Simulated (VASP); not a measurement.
# Driving VASP from ASE on LaAs2Ru2

Do ASE scripts that read LaAs2Ru2 from different structure formats give one answer, and do several routes find one equilibrium volume? All runs use LDA. Left out of this account: 1 further run (fields: a reference on another mesh). The start is a computed cell from the Materials Project.

Program: VASP 6.6.1. Level of theory: LDA; plane waves and PAW (La, As, Ru_pv). Results are calculated unless marked as measured.

### Step 1. Set-up

Symmetry: I4/mmm, No. 139, tetragonal system. Conventional cell: a = 4.181 Å, b = 4.181 Å, c = 10.928 Å, α = 90.00°, β = 90.00°, γ = 90.00°. Nearest to La lie 10 As at 3.32 to 3.96 Å and 8 Ru at 3.44 Å. Nearest to As lie 4 Ru at 2.42 Å and 5 As at 3.01 to 3.84 Å and 5 La at 3.32 to 3.96 Å. Nearest to Ru lie 4 As at 2.42 Å and 4 Ru at 2.96 Å and 4 La at 3.44 Å. Farther neighbours are not listed.

As a file:

```xyz
5
Lattice="0.0000 -4.1807 0.0000 -4.1807 0.0000 0.0000 2.0903 -2.0903 -5.4639" Properties=species:S:1:pos:R:3 pbc="T T T"
La    0.0000    0.0000    0.0000
As   -2.0903   -2.0903   -1.5047
As    0.0000   -4.1807   -3.9592
Ru   -2.0903   -4.1807   -2.7319
Ru    0.0000   -2.0903   -2.7319
```

### Step 2. Self-consistent run (LDA, through ASE)

A single point through ASE, with the structure typed into the script.

Input file run.py:

```python
import numpy as np
from ase.calculators.vasp import Vasp
from ase import Atoms
from ase.dft.bandgap import bandgap

atoms = Atoms(['La', 'As', 'As', 'Ru', 'Ru'],
              cell=[[0.0, -4.18067655, 0.0], [-4.18067655, 0.0, 0.0], [2.09033827, -2.09033827, -5.46388313]],
              scaled_positions=[[0.0, 0.0, 0.0], [0.36230671, 0.63769329, 0.27538658], [0.63769329, 0.36230671, 0.72461342], [0.75, 0.75, 0.5], [0.25, 0.25, 0.5]],
              pbc=True)

calc = Vasp(
    xc='lda',
    pp='LDA',
    prec='Accurate',
    encut=400,
    ediff=1e-06,
    nelm=100,
    ismear=-1,
    sigma=0.05,
    lreal=False,
    algo='Normal',
    nbands=30,
    lasph=True,
    lorbit=11,
    lwave=False,
    lcharg=False,
    kpar=4,
    isif=2,
    pp_version='64',
    setups={'La': '', 'As': '', 'Ru': '_pv'},
    kpts=(8, 8, 8),
    gamma=True,
    txt='vasp.out',
)
atoms.calc = calc

print("energy (eV):", round(atoms.get_potential_energy(), 6))
print("Fermi level (eV):", round(calc.get_fermi_level(), 4))
print("forces (eV/A):")
print(np.round(atoms.get_forces(), 4))
print("stress (GPa, Voigt, tension positive):", np.round(atoms.get_stress() * 160.21766, 3))
gap, p1, p2 = bandgap(calc, direct=False)
print("gap on the mesh (eV):", round(gap, 4))
```

The projector-augmented-wave data sets are La, As and Ru_pv (LDA family, release 64).

Started as:

```console
> export ASE_VASP_COMMAND="mpirun -np 4 vasp_std"
> python run.py
```

What it wrote:

```text
energy (eV): -41.578249
Fermi level (eV): 9.3851
forces (eV/A):
[[-0.     -0.      0.    ]
 [-0.      0.     -0.0724]
 [ 0.     -0.      0.0724]
 [ 0.      0.      0.    ]
 [ 0.     -0.      0.    ]]
stress (GPa, Voigt, tension positive): [ 6.69   6.69   5.882 -0.     0.    -0.   ]
gap on the mesh (eV): 0.0
```

The job ended after 35 s (4 MPI ranks of AMD EPYC 7R43, shared host; peak memory 0.9 GiB).

Lines that name or quote the potential files are left out of all logs, and their timing lines are given in words.

The INCAR that ASE wrote:

```
ENCUT = 400.000000
SIGMA = 0.050000
EDIFF = 1.00e-06
ALGO = Normal
PREC = Accurate
ISIF = 2
ISMEAR = -1
KPAR = 4
LORBIT = 11
NBANDS = 30
NELM = 100
LASPH = .TRUE.
LCHARG = .FALSE.
LWAVE = .FALSE.
LREAL = .FALSE.
```

ASE turned this into the KPOINTS:

```
KPOINTS created by Atomic Simulation Environment
0
Gamma
8 8 8
0 0 0
```

VASP's own log, vasp.out:

```text
[banner, memory and clock lines left out]
running    4 mpi-ranks, on    1 nodes
 distrk:  each k-point on    1 cores,    4 groups
 distr:  one band on    1 cores,    1 groups

 POSCAR found type information on POSCAR LaAsRu
 POSCAR found :  3 types and       5 ions
 LDA part: xc-table for (Slater(with rela. corr.)+CA(PZ))
 , standard interpolation
 POSCAR, INCAR and KPOINTS ok, starting setup
 FFT: planning ... GRIDC
 FFT: planning ... GRID_SOFT
 FFT: planning ... GRID
 WAVECAR not read
 entering main loop
       N       E                     dE             d eps       ncg     rms          rms(c)
DAV:   1     0.432273260578E+03    0.43227E+03   -0.20610E+04  4428   0.180E+03
DAV:   2     0.206316292832E+02   -0.41164E+03   -0.38947E+03  4096   0.421E+02
DAV:   3    -0.364672233246E+02   -0.57099E+02   -0.53478E+02  4928   0.138E+02
DAV:   4    -0.422798609820E+02   -0.58126E+01   -0.54732E+01  6360   0.388E+01
DAV:   5    -0.426984482695E+02   -0.41859E+00   -0.39574E+00  5502   0.824E+00    0.181E+01
DAV:   6    -0.421692219916E+02    0.52923E+00   -0.13982E+01  5432   0.223E+01    0.617E+00
DAV:   7    -0.416711823629E+02    0.49804E+00   -0.47113E+00  5460   0.139E+01    0.535E+00
DAV:   8    -0.416031393026E+02    0.68043E-01   -0.52310E-01  5380   0.441E+00    0.113E+00
DAV:   9    -0.415919482011E+02    0.11191E-01   -0.87306E-02  5832   0.173E+00    0.288E-01
DAV:  10    -0.415914605114E+02    0.48769E-03   -0.65811E-03  5488   0.585E-01    0.104E-01
DAV:  11    -0.415914594954E+02    0.10160E-05   -0.52678E-04  5920   0.148E-01    0.458E-02
DAV:  12    -0.415914622239E+02   -0.27286E-05   -0.26667E-05  5694   0.319E-02    0.180E-02
DAV:  13    -0.415914624744E+02   -0.25043E-06   -0.94983E-06  5124   0.203E-02
   1 F= -.41591462E+02 E0= -.41578249E+02  d E =-.264279E-01
```

From OUTCAR (step 2):

```text
ion  position               nearest neighbor table
   1  0.000  0.000  0.000-   4 3.44   5 3.44   4 3.44   5 3.44   4 3.44   4 3.44   5 3.44   5 3.44

  LATTYP: Found a body centered tetragonal cell.
 ALAT       =     4.1806765500
 C/A-ratio  =     2.6138750820

 Subroutine GETGRP returns: Found 16 space group operations
 (whereof 16 operations were pure point group operations)

The static configuration has the point symmetry D_4h.

 Found     59 irreducible k-points:

   k-points           NKPTS =     59   k-points in BZ     NKDIM =     59   number of bands    NBANDS=     30

   dimension x,y,z NGX =    28 NGY =   28 NGZ =   42
   dimension x,y,z NGXF=    56 NGYF=   56 NGZF=   84

   ENCUT  =  400.0 eV  29.40 Ry    5.42 a.u.   6.82  6.82 10.13*2*pi/ulx,y,z

   NELECT =      49.0000    total number of electrons

 k-points in reciprocal lattice and weights: KPOINTS created by Atomic Simulation Env
   0.00000000  0.00000000  0.00000000       0.002
   0.12500000  0.00000000 -0.00000000       0.016
   0.25000000  0.00000000 -0.00000000       0.016
   0.37500000  0.00000000 -0.00000000       0.016
   0.50000000  0.00000000 -0.00000000       0.008
   0.12500000  0.12500000  0.00000000       0.008
   0.25000000  0.12500000 -0.00000000       0.031
   0.37500000  0.12500000 -0.00000000       0.031
   0.50000000  0.12500000 -0.00000000       0.031
[...]
-0.12500000  0.12500000  0.37500000       0.008
   0.00000000  0.00000000  0.50000000       0.002

 average (electrostatic) potential at core
       1 -94.8155       2 -48.9870       3 -48.9870       4 -70.2632       5 -70.2632

 E-fermi :   9.3851

 k-point     1 :       0.0000    0.0000    0.0000
  band No.  band energies     occupation
    ...
     21       8.0507      2.00000
     22       8.6074      2.00000
     23       8.6074      2.00000
     24       8.6800      2.00000
     25       8.9822      1.99937
     26      10.2804      0.00000
     27      10.5987      0.00000
     28      10.5987      0.00000
     29      11.1811      0.00000
     30      11.1815      0.00000

 k-point     2 :       0.1250    0.0000   -0.0000
  band No.  band energies     occupation
    ...
     21       8.0690      2.00000
     22       8.4857      2.00000
     23       8.5565      2.00000
     24       8.6680      2.00000
     25       8.9636      1.99956
     26      10.2660      0.00000
     27      10.4880      0.00000
     28      10.5679      0.00000
     29      11.1998      0.00000
     30      11.2028      0.00000

 k-point     3 :       0.2500    0.0000   -0.0000
  band No.  band energies     occupation
    ...
     21       8.0372      2.00000
     22       8.1227      2.00000
     23       8.1515      2.00000
     24       8.3849      2.00000
     25       9.1957      1.95570
     26      10.0236      0.00001
     27      10.5496      0.00000
     28      10.6931      0.00000
     29      11.2462      0.00000
     30      11.2731      0.00000

  Total       -3.9875796     -3.9875796     -3.5057348      0.0000000      0.0000000     -0.0000000
  in kB      -66.8998913    -66.8998913    -58.8159477      0.0000000      0.0000001     -0.0000001
  external PRESSURE =     -64.2052434 kB  Pullay stress =       0.0000000 kB

  energy-cutoff  :      400.00
  volume of cell :       95.50
      direct lattice vectors                 reciprocal lattice vectors
     0.000000000 -4.180676550  0.000000000     0.000000000 -0.239195735  0.091510010
    -4.180676550  0.000000000  0.000000000    -0.239195735  0.000000000 -0.091510010
     2.090338270 -2.090338270 -5.463883130     0.000000000  0.000000000 -0.183020020

 POSITION                                       TOTAL-FORCE (eV/Angst)
 -----------------------------------------------------------------------------------
      0.00000      0.00000      0.00000        -0.000000     -0.000000      0.000000
     -2.09034     -2.09034     -1.50468        -0.000000      0.000000     -0.072412
     -0.00000     -4.18068     -3.95920         0.000000     -0.000000      0.072412
     -2.09034     -4.18068     -2.73194         0.000000      0.000000      0.000000
     -0.00000     -2.09034     -2.73194         0.000000     -0.000000      0.000000
 -----------------------------------------------------------------------------------
    total drift:                                0.000000     -0.000000     -0.000000

  FREE ENERGIE OF THE ION-ELECTRON SYSTEM (eV)
  ---------------------------------------------------
  free  energy   TOTEN  =       -41.5914624744 eV

  energy  without entropy=      -41.5650346057  energy(sigma->0) =      -41.57824854

 total charge
# of ion       s       p       d       f       tot
--------------------------------------------------
    1        2.022   5.636   0.678   0.171   8.507
    2        1.211   1.537   0.114   0.000   2.862
    3        1.211   1.537   0.114   0.000   2.862
    4        0.314   6.251   6.203   0.000  12.768
    5        0.314   6.251   6.203   0.000  12.768
--------------------------------------------------
tot          5.072  21.214  13.311   0.171  39.768

[... 3 further parts left out ...]
```

This run has no spin polarisation. Its electron count is odd, so without a moment it is a metal by construction. At this level the cell is under a tension of 6.4 GPa, so at these settings it is away from equilibrium.

Numbers from this step:

| Item | Value |
| --- | --- |
| electronic steps | 13 |
| electrons | 49 |
| bands | 30 |
| irreducible k points | 59 |
| symmetry operations | 16 |
| free energy (TOTEN) | -41.59 eV |
| energy at zero smearing | -41.58 eV |
| Fermi energy | 9.385 eV |
| pressure | -6.421 GPa |
| metallic | yes |

Force by atom:

```csv
atom,x (eV/Å),y (eV/Å),z (eV/Å),size
La1,0.0000,0.0000,0.0000,0.0000
As2,0.0000,0.0000,-0.0724,0.0724
As3,0.0000,0.0000,0.0724,0.0724
Ru4,0.0000,0.0000,0.0000,0.0000
Ru5,0.0000,0.0000,0.0000,0.0000
```

The pressure is -6.42 GPa and the largest force 0.072 eV/Å, so the cell is not at a minimum at these settings.

(Continued in part 2 of 4.)

[Lines on the potential files, build, host, timing and source positions are cut from VASP's logs without a mark.]

[Logs are printed without paths, hosts, clocks, repeated set-up lines and the standing remarks that a program may print on its own settings, such as how far it seeks lower states.]

[Hosts, paths, dates, database ids (printed as entryN), source tags and the programs' standing remarks are cut or masked in the printed files.]

[A measured line is paired with the nearest computed mode of its activity, which favours agreement.]

[In band tables of VASP the shares of atoms and orbitals are scaled to a sum of 1 inside the atoms' spheres.]
